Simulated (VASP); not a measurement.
Input:

```yaml
crystal:
  lattice:
    - [5.83734, 0.00000, 0.00000]
    - [0.00000, 5.83734, 0.00000]
    - [0.00000, 0.00000, 5.83734]
  atoms:
    - { symbol: Cs, position: [0.00000, 0.00000, 0.00000] }
    - { symbol: Sn, position: [0.50000, 0.50000, 0.50000] }
    - { symbol: Br, position: [0.50000, 0.00000, 0.50000] }
    - { symbol: Br, position: [0.00000, 0.50000, 0.50000] }
    - { symbol: Br, position: [0.50000, 0.50000, 0.00000] }
```

Level of theory: r2SCAN meta-GGA, VASP's PBE PAW potentials (set 64) (plane waves; VASP 6.6.1). Settings: 400 eV cut-off, 4×4×4 Γ-centred mesh, Gaussian smearing of 0.050 eV, potentials Cs_sv Sn_d Br.

Unless said otherwise, spin-orbit coupling is left out, though it shifts the bands of the heavy elements here.

Predict the energy per atom (σ→0), band gap (on the k-mesh) with the smallest direct gap where there is one.

The band gap (on the k-mesh) is 0.68 eV and the smallest direct gap (on the k-mesh) is 0.68 eV. The energy per atom (σ→0) is -19.254 eV/atom.

Only differences to runs with the same potentials and settings are physical.

The structure comes from a computed database's CsSnBr3 entry (Pm-3m); how it stands against other phases isn't given here. It was relaxed first. The start is the result of an earlier pass.
